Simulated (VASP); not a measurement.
An input for Quantum ESPRESSO's pw.x (written as the equivalent of a VASP run, and not itself run):

```
&CONTROL
  calculation = 'relax'
  pseudo_dir = './pseudo'
  outdir = './out'
  tprnfor = .true.
  tstress = .true.
  nstep = 30
  forc_conv_thr = 0.00039
/
&SYSTEM
  ibrav = 0
  nat = 2
  ntyp = 1
  ecutwfc = 82
  occupations = 'smearing'
  smearing = 'gaussian'
  degauss = 0.003675
  input_dft = 'pbe'
/
&ELECTRONS
  conv_thr = 7.3e-09
  electron_maxstep = 100
/
&IONS
/
ATOMIC_SPECIES
  C 12.011 C.upf
CELL_PARAMETERS angstrom
     0.0000000    1.8224561    1.7867216
     1.7867216    0.0000000    1.7867216
     1.7867216    1.8224561    0.0000000
ATOMIC_POSITIONS crystal
  C    0.0000000  0.0000000  0.0000000
  C    0.2500000  0.2500000  0.2500000
K_POINTS automatic
  12 12 12 0 0 0
```

Q: Write the VASP files for the same calculation (PBE).

A: Several could match; the one computed here: 
POSCAR:
```
C
1
    0.0000000000     1.8224560719     1.7867216391
    1.7867216391     0.0000000000     1.7867216391
    1.7867216391     1.8224560719     0.0000000000
C
2
Direct
  0.0000000000   0.0000000000   0.0000000000
  0.2500000000   0.2500000000   0.2500000000
```

INCAR:
```
! general
SYSTEM = C
PREC   = Accurate
ENCUT  = 600   ! plane-wave cut-off (eV)
LREAL  = .FALSE.   ! projection in real space or not
LASPH  = .TRUE.   ! aspherical one-centre terms

! electronic loop
EDIFF  = 1E-7
NELM   = 100   ! most electronic steps
ALGO   = Normal   ! blocked Davidson

! smearing
ISMEAR = 0   ! Gaussian
SIGMA  = 0.05

! functional
GGA    = PE

! ions
IBRION = 2   ! conjugate gradients
NSW    = 30   ! most ionic steps
ISIF   = 2
EDIFFG = -0.01

! output
LWAVE  = .FALSE.
LCHARG = .FALSE.
```

### KPOINTS
```
Automatic mesh
0
G
12 12 12
0 0 0
```

POTCAR, in this order: C (PBE.64 set). Program: vasp_std.

What does not carry over: the potentials are each code's own (VASP's PAW set, PseudoDojo norm-conserving files in pw.x), so ENCUT and ecutwfc are chosen apart and not converted; conv_thr bounds pw.x's estimated SCF error, while EDIFF bounds the energy change between steps; forc_conv_thr acts on force components and is met together with etot_conv_thr.

The compound is C in the diamond structure. This cell was strained or had an atom moved on purpose.
